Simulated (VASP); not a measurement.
# ZnBr2 (R3m) in VASP: notebook, part 2 of 2

VASP 6.6.1. The steps go on from the part before.

### 3 Single point, PBE

The input, INCAR:

```
SYSTEM = ZnBr2
PREC     = Accurate       ! precision mode
ENCUT    = 520            ! plane-wave cutoff, eV
EDIFF    = 1E-7           ! SCF threshold, eV
ISMEAR   = 0              ! smearing method
SIGMA    = 0.01           ! smearing width, eV
LREAL    = .False.        ! projectors in reciprocal space
LASPH    = .True.         ! aspherical terms in the spheres
NELM     = 100            ! most SCF steps
ALGO     = Fast           ! electronic algorithm
ISIF     = 2              ! what is computed and relaxed
LWAVE    = .False.        ! write WAVECAR
LCHARG   = .False.        ! write CHGCAR
GGA      = PE             ! functional
NBANDS   = 20             ! bands
```

The input, KPOINTS:

```
Automatic mesh
0
Gamma
  6 6 6
  0 0 0
```

The input, POSCAR:

```
ZnBr2
1.0
    1.8140475658      1.0473408504      6.5474462509
   -1.8140475658      1.0473408504      6.5474462509
    0.0000000000     -2.0946817008      6.5474462509
Zn Br
1 2
Direct
    0.0000027675      0.0000027675      0.0000027675
    0.4164380181      0.4164380181      0.4164380181
    0.2502258811      0.2502258811      0.2502258811
```

Potentials or basis: VASP PAW PBE potentials, release 64 (Zn, Br).

On the command line:

```bash
$ cat potpaw_PBE.64/Zn/POTCAR potpaw_PBE.64/Br/POTCAR > POTCAR
$ mpirun -np 1 vasp_std > vasp.out
```

It took 88 s on 1 thread of Intel Xeon 6975P-C (Granite Rapids), shared host; peak memory 0.39 GiB.

Results (log left out):

- Free energy: -6.2851 eV
- Pressure: 2.6 GPa
- Largest force: 0.123 eV/Å
- Band gap on the k mesh: 2.30 eV, indirect (least direct gap 2.40 eV)

Forces on the atoms (eV/Å):
```
Zn   0.000  0.000  0.000
Br   0.000  0.000  0.123
Br   0.000  0.000 -0.122
```

Levels at points of the mesh, in eV from the valence-band top:
| k point | band 11 | band 12 | band 13 | band 14 | band 15 | band 16 |
| --- | --- | --- | --- | --- | --- | --- |
| (0.00, 0.00, 0.00) | -0.42 | -0.10 | -0.10 | 2.30 | 6.39 | 8.06 |
| (0.50, 0.00, 0.00) | -1.48 | -0.68 | -0.28 | 2.61 | 4.75 | 6.74 |
| (0.50, 0.50, 0.00) | -1.63 | -0.72 | -0.47 | 2.96 | 5.07 | 6.76 |
| (0.50, 0.50, 0.50) | -0.50 | 0.00 | 0.00 | 3.30 | 5.90 | 8.00 |

A k mesh can miss the band edges. PBE gaps usually lie below the measured ones, often by a third to a half.

### 4 Single point, PBE

The input, INCAR:

```
PREC     = Accurate       # precision mode
ENCUT    = 520            # plane-wave cutoff, eV
EDIFF    = 1E-7           # SCF threshold, eV
ISMEAR   = 0              # smearing method
SIGMA    = 0.01           # smearing width, eV
LREAL    = False          # projectors in reciprocal space
LASPH    = True           # aspherical terms in the spheres
NELM     = 100            # most SCF steps
ALGO     = Normal         # electronic algorithm
ISIF     = 2              # what is computed and relaxed
LWAVE    = False          # write WAVECAR
LCHARG   = True           # write CHGCAR
GGA      = PE             # functional
LELF     = True           # ELF
LVHAR    = True         
NBANDS   = 20             # bands
```

The input, KPOINTS:

```
Automatic mesh
0
Gamma
  6 6 6
```

POSCAR is that of step 3.

Potentials or basis: VASP PAW PBE potentials, release 64 (Zn, Br).

On the command line:

```bash
$ cat potpaw_PBE.64/Zn/POTCAR potpaw_PBE.64/Br/POTCAR > POTCAR
$ mpirun -np 1 vasp_std > vasp.out
```

OUTCAR:

```text
PREC = Accurate
   ENCUT = 520
   EDIFF = 1E-7
   ISMEAR = 0
   LREAL = False
   LASPH = True
   NELM = 100
   ISIF = 2
   GGA = PE

 ion  position               nearest neighbor table
   1  0.000  0.000  0.000-   2 2.66   2 2.66   2 2.66   3 2.66   3 2.66   3 2.66
   2  0.416  0.416  0.416-   1 2.66   1 2.66   1 2.66
   3  0.250  0.250  0.250-   1 2.66   1 2.66   1 2.66

  LATTYP: Found a trigonal (rhomboedric) cell.
 ALAT       =     6.8743540668
 COS(alpha) =     0.8607280865

  Lattice vectors:

[... 196 lines left out ...]
      6      -4.9841      2.00000
[... 541 lines left out ...]
     19      10.7502      0.00000
     20      11.8799      0.00000

 [... further k-points ...]
[... 5 lines left out ...]
  --------------------------------------------------------------------------------------
  -------------------------------------------------------------------------------------
  Total        1.1819372      1.1819372      1.2128763      0.0000000      0.0000000      0.0000000
  in kB       25.3714381     25.3714381     26.0355761      0.0000000      0.0000000      0.0000000
  external PRESSURE =      25.5928175 kB  Pullay stress =       0.0000000 kB

 VOLUME and BASIS-vectors are now :
 -----------------------------------------------------------------------------
  energy-cutoff  :      520.00
  volume of cell :       74.64
      direct lattice vectors                 reciprocal lattice vectors
     1.814047566  1.047340850  6.547446251     0.275626731  0.159133167  0.050910434
    -1.814047566  1.047340850  6.547446251    -0.275626731  0.159133167  0.050910434
     0.000000000 -2.094681701  6.547446251     0.000000000 -0.318266334  0.050910434

 POSITION                                       TOTAL-FORCE (eV/Angst)
 -----------------------------------------------------------------------------------
      0.00000      0.00000      0.00005         0.000000     -0.000000     -0.000378
      0.00000      0.00000      8.17982         0.000000      0.000000      0.122976
      0.00000      0.00000      4.91502         0.000000      0.000000     -0.122598
 -----------------------------------------------------------------------------------
    total drift:                               -0.000000     -0.000000     -0.000023

  FREE ENERGIE OF THE ION-ELECTRON SYSTEM (eV)
  ---------------------------------------------------
  free  energy   TOTEN  =        -6.2850724956 eV

  energy  without entropy=       -6.2850724956  energy(sigma->0) =       -6.28507250
```

Run time: 70 s. Hardware: 1 thread of Intel Xeon 6975P-C (Granite Rapids), shared host; peak memory 0.36 GiB.

Results:

```yaml
Free_energy: -6.2851 eV
Pressure: 2.6 GPa
Largest_force: 0.123 eV/Å
Band_gap_on_the_k_mesh: 2.30 eV, indirect (least direct gap 2.40 eV)
```

Forces in eV/Å, atoms in the order of the input:
```
Zn   0.000  0.000  0.000
Br   0.000  0.000  0.123
Br   0.000  0.000 -0.123
```

Levels at points of the mesh, in eV from the valence-band top:
```tsv
k point	band 11	band 12	band 13	band 14	band 15	band 16
(0.00, 0.00, 0.00)	-0.42	-0.10	-0.10	2.30	6.39	8.06
(0.50, 0.00, 0.00)	-1.48	-0.68	-0.28	2.61	4.75	6.74
(0.50, 0.50, 0.00)	-1.63	-0.72	-0.47	2.96	5.07	6.76
(0.50, 0.50, 0.50)	-0.50	0.00	0.00	3.30	5.90	8.00
```

A k mesh can miss the band edges.
